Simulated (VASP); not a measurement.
Level of theory: PBE GGA, VASP's PBE PAW potentials (set 64) (plane waves; VASP).

VASP ran on this input.

INCAR:
```
SYSTEM  =  C32HSi32
PREC  =  Normal; ENCUT  =  400; LREAL  =  Auto
LASPH  =  .True.; ISYM  =  0; NELECT  =  256.0
EDIFF  =  1E-5; NELM  =  100; NELMIN  =  4
ALGO  =  Fast
ISMEAR  =  0; SIGMA  =  0.05
GGA  =  PE
IBRION  =  2; NSW  =  60; ISIF  =  2
EDIFFG  =  -0.03
LWAVE  =  .True.; LCHARG  =  .False.
```

### POSCAR
```
C32HSi32
1
    8.7583314356     0.0000000000     0.0000000000
    0.0000000000     8.7583314356    -0.0000000000
   -0.0000000000    -0.0000000000     8.7583314356
Si C H
32 32 1
Direct
  0.5000000000   0.0000000000   0.0000000000
  0.7500000000   0.2500000000   0.0000000000
  0.7500000000   0.0000000000   0.2500000000
  0.0000000000   0.0000000000   0.0000000000
  0.2500000000   0.2500000000   0.0000000000
  0.5000000000   0.5000000000   0.0000000000
  0.7500000000   0.7500000000   0.0000000000
  0.2500000000   0.0000000000   0.2500000000
  0.5023210000   0.2556390000   0.2515680000
  0.7500000000   0.5000000000   0.2500000000
  0.5000000000   0.0000000000   0.5000000000
  0.7500000000   0.2500000000   0.5000000000
  0.7500000000   0.0000000000   0.7500000000
  0.0000000000   0.5000000000   0.0000000000
  0.2500000000   0.7500000000   0.0000000000
  0.0000000000   0.2500000000   0.2500000000
  0.2495340000   0.5005020000   0.2508780000
  0.5000000000   0.7500000000   0.2500000000
  0.0000000000   0.0000000000   0.5000000000
  0.2445250000   0.2455440000   0.4970800000
  0.4976020000   0.5004570000   0.4955750000
  0.7500000000   0.7500000000   0.5000000000
  0.2500000000   0.0000000000   0.7500000000
  0.5000000000   0.2500000000   0.7500000000
  0.7500000000   0.5000000000   0.7500000000
  0.0000000000   0.7500000000   0.2500000000
  0.0000000000   0.5000000000   0.5000000000
  0.2500000000   0.7500000000   0.5000000000
  0.0000000000   0.2500000000   0.7500000000
  0.2500000000   0.5000000000   0.7500000000
  0.5000000000   0.7500000000   0.7500000000
  0.0000000000   0.7500000000   0.7500000000
  0.6250000000   0.1250000000   0.1250000000
  0.8750000000   0.3750000000   0.1250000000
  0.8750000000   0.1250000000   0.3750000000
  0.1250000000   0.1250000000   0.1250000000
  0.3781330000   0.3755590000   0.1210810000
  0.6250000000   0.6250000000   0.1250000000
  0.8750000000   0.8750000000   0.1250000000
  0.3789040000   0.1262100000   0.3744880000
  0.6194760000   0.3708670000   0.3766670000
  0.8750000000   0.6250000000   0.3750000000
  0.6250000000   0.1250000000   0.6250000000
  0.8750000000   0.3750000000   0.6250000000
  0.8750000000   0.1250000000   0.8750000000
  0.1250000000   0.6250000000   0.1250000000
  0.3750000000   0.8750000000   0.1250000000
  0.1257710000   0.3751230000   0.3750770000
  0.3696710000   0.6215410000   0.3722810000
  0.6250000000   0.8750000000   0.3750000000
  0.1250000000   0.1250000000   0.6250000000
  0.3790660000   0.3693880000   0.6206950000
  0.6250000000   0.6250000000   0.6250000000
  0.8750000000   0.8750000000   0.6250000000
  0.3750000000   0.1250000000   0.8750000000
  0.6250000000   0.3750000000   0.8750000000
  0.8750000000   0.6250000000   0.8750000000
  0.1250000000   0.8750000000   0.3750000000
  0.1250000000   0.6250000000   0.6250000000
  0.3750000000   0.8750000000   0.6250000000
  0.1250000000   0.3750000000   0.8750000000
  0.3750000000   0.6250000000   0.8750000000
  0.6250000000   0.8750000000   0.8750000000
  0.1250000000   0.8750000000   0.8750000000
  0.3725030000   0.3729320000   0.3780540000
```

**KPOINTS**
```
Regular mesh
0
G
1 1 1
0 0 0
```

POTCAR, in this order: Si C H (PBE.64 set). Program: vasp_gam.

Output

File OSZICAR:
```
...
RMM:   6    -0.486876534108E+03   -0.18802E-04   -0.19877E-04   333   0.312E-02    0.106E-02
RMM:   7    -0.486876536711E+03   -0.26030E-05   -0.34075E-05   230   0.139E-02
   3 F= -.48687654E+03 E0= -.48684015E+03  d E =-.467290E+00
       N       E                     dE             d eps       ncg     rms          rms(c)
DAV:   1    -0.486965822985E+03   -0.89289E-01   -0.11472E+01   322   0.887E+00    0.909E-01
RMM:   2    -0.486968523719E+03   -0.27007E-02   -0.17969E-01   322   0.106E+00    0.412E-01
RMM:   3    -0.486966270274E+03    0.22534E-02   -0.37121E-02   323   0.428E-01    0.175E-01
RMM:   4    -0.486966631478E+03   -0.36120E-03   -0.74830E-03   328   0.186E-01    0.822E-02
RMM:   5    -0.486966721565E+03   -0.90088E-04   -0.12991E-03   335   0.820E-02    0.308E-02
RMM:   6    -0.486966746774E+03   -0.25208E-04   -0.26299E-04   336   0.362E-02    0.121E-02
RMM:   7    -0.486966750605E+03   -0.38310E-05   -0.46072E-05   246   0.162E-02
   4 F= -.48696675E+03 E0= -.48693076E+03  d E =-.902139E-01
       N       E                     dE             d eps       ncg     rms          rms(c)
DAV:   1    -0.486966771739E+03   -0.24965E-04   -0.26396E-03   371   0.135E-01    0.136E-02
RMM:   2    -0.486966771794E+03   -0.55712E-07   -0.37854E-05   236   0.153E-02    0.624E-03
RMM:   3    -0.486966771168E+03    0.62693E-06   -0.68397E-06   191   0.582E-03    0.282E-03
RMM:   4    -0.486966771139E+03    0.28977E-07   -0.11502E-06   169   0.239E-03
   5 F= -.48696677E+03 E0= -.48693077E+03  d E =-.902344E-01
       N       E                     dE             d eps       ncg     rms          rms(c)
DAV:   1    -0.486984535220E+03   -0.17764E-01   -0.22584E+00   330   0.399E+00    0.446E-01
RMM:   2    -0.486986903770E+03   -0.23685E-02   -0.61045E-02   322   0.627E-01    0.231E-01
RMM:   3    -0.486986471144E+03    0.43263E-03   -0.10551E-02   322   0.247E-01    0.108E-01
RMM:   4    -0.486986590306E+03   -0.11916E-03   -0.24894E-03   326   0.109E-01    0.473E-02
RMM:   5    -0.486986620540E+03   -0.30234E-04   -0.43587E-04   338   0.478E-02    0.178E-02
RMM:   6    -0.486986628225E+03   -0.76850E-05   -0.80471E-05   305   0.210E-02
   6 F= -.48698663E+03 E0= -.48695131E+03  d E =-.198571E-01
       N       E                     dE             d eps       ncg     rms          rms(c)
DAV:   1    -0.486987883182E+03   -0.12626E-02   -0.90852E-02   356   0.800E-01    0.895E-02
RMM:   2    -0.486987968988E+03   -0.85806E-04   -0.24226E-03   322   0.125E-01    0.458E-02
RMM:   3    -0.486987948966E+03    0.20022E-04   -0.41598E-04   322   0.489E-02    0.210E-02
RMM:   4    -0.486987953404E+03   -0.44379E-05   -0.97620E-05   325   0.215E-02
   7 F= -.48698795E+03 E0= -.48695249E+03  d E =-.211823E-01
       N       E                     dE             d eps       ncg     rms          rms(c)
DAV:   1    -0.486992116201E+03   -0.41672E-02   -0.47801E-01   338   0.183E+00    0.204E-01
RMM:   2    -0.486992050507E+03    0.65694E-04   -0.71111E-03   322   0.209E-01    0.870E-02
RMM:   3    -0.486991928275E+03    0.12223E-03   -0.15245E-03   322   0.875E-02    0.312E-02
RMM:   4    -0.486991948729E+03   -0.20455E-04   -0.32836E-04   330   0.378E-02    0.161E-02
RMM:   5    -0.486991952228E+03   -0.34982E-05   -0.51957E-05   251   0.160E-02
   8 F= -.48699195E+03 E0= -.48695735E+03  d E =-.399882E-02
       N       E                     dE             d eps       ncg     rms          rms(c)
DAV:   1    -0.486992089105E+03   -0.14038E-03   -0.20663E-02   372   0.380E-01    0.425E-02
RMM:   2    -0.486992089063E+03    0.42106E-07   -0.32826E-04   322   0.450E-02    0.183E-02
RMM:   3    -0.486992085034E+03    0.40288E-05   -0.72675E-05   319   0.189E-02    0.696E-03
RMM:   4    -0.486992085911E+03   -0.87663E-06   -0.13708E-05   196   0.820E-03
   9 F= -.48699209E+03 E0= -.48695767E+03  d E =-.413251E-02
       N       E                     dE             d eps       ncg     rms          rms(c)
DAV:   1    -0.486994131190E+03   -0.20462E-02   -0.17699E-01   330   0.112E+00    0.174E-01
RMM:   2    -0.486993943705E+03    0.18749E-03   -0.28450E-03   322   0.135E-01    0.721E-02
RMM:   3    -0.486993885729E+03    0.57976E-04   -0.65424E-04   324   0.572E-02    0.203E-02
RMM:   4    -0.486993897231E+03   -0.11502E-04   -0.14417E-04   344   0.241E-02    0.120E-02
RMM:   5    -0.486993898431E+03   -0.11994E-05   -0.18253E-05   199   0.101E-02
  10 F= -.48699390E+03 E0= -.48696100E+03  d E =-.181252E-02
       N       E                     dE             d eps       ncg     rms          rms(c)
DAV:   1    -0.486994172673E+03   -0.27544E-03   -0.42965E-02   356   0.553E-01    0.844E-02
RMM:   2    -0.486994133534E+03    0.39139E-04   -0.70807E-04   322   0.672E-02    0.355E-02
RMM:   3    -0.486994120523E+03    0.13011E-04   -0.16181E-04   324   0.285E-02    0.103E-02
RMM:   4    -0.486994123326E+03   -0.28033E-05   -0.34630E-05   225   0.121E-02
  11 F= -.48699412E+03 E0= -.48696205E+03  d E =-.203742E-02
       N       E                     dE             d eps       ncg     rms          rms(c)
DAV:   1    -0.486996145921E+03   -0.20254E-02   -0.21621E-01   322   0.123E+00    0.248E-01
RMM:   2    -0.486995567876E+03    0.57804E-03   -0.37017E-03   322   0.155E-01    0.105E-01
RMM:   3    -0.486995431858E+03    0.13602E-03   -0.95181E-04   322   0.700E-02    0.199E-02
RMM:   4    -0.486995448118E+03   -0.16260E-04   -0.19253E-04   345   0.283E-02    0.134E-02
RMM:   5    -0.486995449836E+03   -0.17180E-05   -0.25934E-05   212   0.121E-02
  12 F= -.48699545E+03 E0= -.48696668E+03  d E =-.132651E-02
       N       E                     dE             d eps       ncg     rms          rms(c)
DAV:   1    -0.486995625219E+03   -0.17710E-03   -0.27654E-02   364   0.441E-01    0.854E-02
RMM:   2    -0.486995563846E+03    0.61373E-04   -0.48509E-04   322   0.562E-02    0.367E-02
RMM:   3    -0.486995548442E+03    0.15403E-04   -0.12168E-04   322   0.252E-02    0.734E-03
RMM:   4    -0.486995550449E+03   -0.20069E-05   -0.23247E-05   207   0.103E-02
  13 F= -.48699555E+03 E0= -.48696809E+03  d E =-.142712E-02
       N       E                     dE             d eps       ncg     rms          rms(c)
DAV:   1    -0.486997645725E+03   -0.20973E-02   -0.25734E-01   322   0.133E+00    0.275E-01
RMM:   2    -0.486996923862E+03    0.72186E-03   -0.44857E-03   322   0.172E-01    0.127E-01
RMM:   3    -0.486996697385E+03    0.22648E-03   -0.12385E-03   322   0.807E-02    0.175E-02
RMM:   4    -0.486996715551E+03   -0.18165E-04   -0.20998E-04   341   0.315E-02    0.125E-02
RMM:   5    -0.486996718168E+03   -0.26170E-05   -0.34743E-05   225   0.136E-02
  14 F= -.48699672E+03 E0= -.48697454E+03  d E =-.116772E-02
       N       E                     dE             d eps       ncg     rms          rms(c)
DAV:   1    -0.486996823369E+03   -0.10782E-03   -0.13925E-02   356   0.309E-01    0.598E-02
RMM:   2    -0.486996796223E+03    0.27146E-04   -0.25366E-04   322   0.408E-02    0.279E-02
RMM:   3    -0.486996786583E+03    0.96401E-05   -0.65102E-05   317   0.187E-02    0.432E-03
RMM:   4    -0.486996787488E+03   -0.90450E-06   -0.99130E-06   190   0.744E-03
  15 F= -.48699679E+03 E0= -.48697590E+03  d E =-.123704E-02
       N       E                     dE             d eps       ncg     rms          rms(c)
DAV:   1    -0.486997371885E+03   -0.58530E-03   -0.60100E-02   338   0.650E-01    0.108E-01
RMM:   2    -0.486997312993E+03    0.58891E-04   -0.12532E-03   322   0.902E-02    0.513E-02
RMM:   3    -0.486997274858E+03    0.38136E-04   -0.27261E-04   322   0.387E-02    0.105E-02
RMM:   4    -0.486997279181E+03   -0.43235E-05   -0.48868E-05   255   0.159E-02
  16 F= -.48699728E+03 E0= -.48697824E+03  d E =-.491693E-03
```

### OUTCAR
```
------------------------ aborting loop because EDIFF is reached ----------------------------------------
  FORCE on cell =-STRESS in cart. coord.  units (eV):
  Direction    XX          YY          ZZ          XY          YZ          ZX
  --------------------------------------------------------------------------------------
  Total      -12.7290206    -12.6653825    -12.7303938      4.6396832     -4.4910126      4.9256554
  in kB      -30.3557834    -30.2040212    -30.3590580     11.0645763    -10.7100311     11.7465541
  external PRESSURE =     -30.3062875 kB  Pullay stress =       0.0000000 kB
  volume of cell :      671.84
      direct lattice vectors                 reciprocal lattice vectors
     8.758331436  0.000000000  0.000000000     0.114176999  0.000000000  0.000000000
     0.000000000  8.758331436  0.000000000     0.000000000  0.114176999  0.000000000
     0.000000000  0.000000000  8.758331436     0.000000000  0.000000000  0.114176999
  FREE ENERGIE OF THE ION-ELECTRON SYSTEM (eV)
  ---------------------------------------------------
  free  energy   TOTEN  =      -486.9972791813 eV

  energy  without entropy=     -486.9591908257  energy(sigma->0) =     -486.97823500

 reached required accuracy - stopping structural energy minimisation
```
(Selected blocks of OUTCAR.)

**CONTCAR**
```
C32HSi32
   1.00000000000000
     8.7583314356000006    0.0000000000000000    0.0000000000000000
     0.0000000000000000    8.7583314356000006    0.0000000000000000
     0.0000000000000000    0.0000000000000000    8.7583314356000006
  Si              C               H
    32    32     1
Direct
     0.4992849837080220    0.0000992385582625    0.0001551616951564
     0.7495840274481955    0.2503498992627378    0.0002198635932201
     0.7496023540850075    0.0001071998012883    0.2503688287536929
     0.9992170784233384    0.9999519189683594    0.9998598731546939
     0.2493727334170742    0.2502675734894919    0.9984403603389276
     0.4994328549380617    0.5002650609427369    0.9985070627010323
     0.7497778381930185    0.7504864072195906    0.9998324093026841
     0.2493941359008791    0.9984707960438257    0.2502680633030594
     0.4957672258520453    0.2538586261017734    0.2540012012632616
     0.7511649815730499    0.5002586674759395    0.2501567831131893
     0.4994528460504917    0.9983781411336271    0.5003048767049851
     0.7513111944708123    0.2502594392024509    0.5001937803254352
     0.7497064019393691    0.0000465402240026    0.7503617525336733
     0.9992868946588123    0.5002456346457396    0.0001460860085437
     0.2494792695523146    0.7505315632989650    0.0001206191663250
     0.9977046776877248    0.2503799409469330    0.2503721771227496
     0.2522276189808441    0.4975982307377785    0.2532502567614836
     0.4994345587487881    0.7520888271915578    0.2503391516960555
     0.9994180662772336    0.0001652713233093    0.5002051932559658
     0.2523826553487895    0.2534807215663776    0.4974863214909350
     0.4967114817077115    0.4975923035484055    0.4975965005743690
     0.7496802273896149    0.7504539487113854    0.5001639720899499
     0.2494902790905828    0.0001131431412884    0.7503996468056550
     0.4993232086680798    0.2504131559750322    0.7522060397265941
     0.7496602017323687    0.5001702416374186    0.7505190258993608
     0.9992224894815599    0.7504731118112958    0.2503709501756499
     0.9976714547889672    0.5002988355693152    0.5002046440131955
     0.2495514867718619    0.7519886834113065    0.5002098839748020
     0.9992930866653490    0.2504487753252880    0.7504598128662054
     0.2494064645469815    0.5003941971597022    0.7520666287149506
     0.4993831097012367    0.7503858035364729    0.7505401307044940
     0.9991516707263475    0.7506053430239183    0.7504917010029724
     0.6248622594900634    0.1246142379571526    0.1247777791021054
     0.8753370961891606    0.3742925423481132    0.1232073409182594
     0.8753821885759416    0.1231220801849797    0.3743237485708265
     0.1252757800671425    0.1243788568748893    0.1244161238521671
     0.3752778786845972    0.3742393028085890    0.1189661802877175
     0.6252203633218935    0.6243183987392540    0.1243296214955086
     0.8753668915117117    0.8742458567107372    0.1239575200800437
     0.3752741135790810    0.1188181184243735    0.3744531132269274
     0.6308318904007799    0.3742760152535192    0.3743012369263247
     0.8752684273132686    0.6255522597975292    0.3742830559597586
     0.6251145490189292    0.1245140463363918    0.6242684664882554
     0.8752982643020029    0.3743369082764010    0.6255767423644528
     0.8753056828034343    0.1240169985089152    0.8742294915565431
     0.1259985205724555    0.6236617905942621    0.1248753800731576
     0.3752838954117135    0.8743500070154355    0.1232620160941623
     0.1200886630832617    0.3745684975293651    0.3745255603860421
     0.3753225174458880    0.6295913557628154    0.3745423159853457
     0.6265125961160044    0.8743429518640775    0.3743728049121007
     0.1261004773745467    0.1249113883454928    0.6236325867946867
     0.3752333208544121    0.3746688641213724    0.6297495544795449
     0.6249972160625866    0.6236256615821841    0.6237706298778419
     0.8753143175679171    0.8743936143966348    0.6245358614206494
     0.3752694667411514    0.1231503080482953    0.8744264811262965
     0.6264620457308685    0.3743094052458796    0.8744944323935850
     0.8753660232423534    0.6245777561822398    0.8743505010612798
     0.1241110528015133    0.8742671738746557    0.3743727918674717
     0.1252517123538773    0.6243906816823019    0.6243086544852398
     0.3753227777889210    0.8742272143289775    0.6256504886451267
     0.1240801674300337    0.3744021247922993    0.8744254275831338
     0.3752951191384162    0.6255777797829539    0.8744766434899960
     0.6256342556943846    0.8743063778407685    0.8742347665643226
     0.1250043263619840    0.8743079502934724    0.8743116252565549
     0.3754945844451688    0.3747782335100960    0.3742162978412897
```

At this cut-off the stress carries a Pulay error, which pulls relaxed volumes low. The cell is charged, with a uniform compensating background. The supercell is sampled at Γ alone, which is coarse: total energies, pressure and levels can be off, energies of defects by several tenths of an eV.

The cell is a supercell with a defect, built from SiC (zinc blende): H_i, charge +1. The hydrogen started and ended amid four silicon atoms, and no other site was tried in this run. The top three valence levels hold only 1.86, 1.82 and 0.32 electrons, so this is a hydride-like hydrogen with two holes in the valence band, not a proton bound to carbon. Its energy shouldn't be taken as that of the ground state of H⁺ in SiC. The run is not spin-polarised, so no state with unpaired spins was tried.
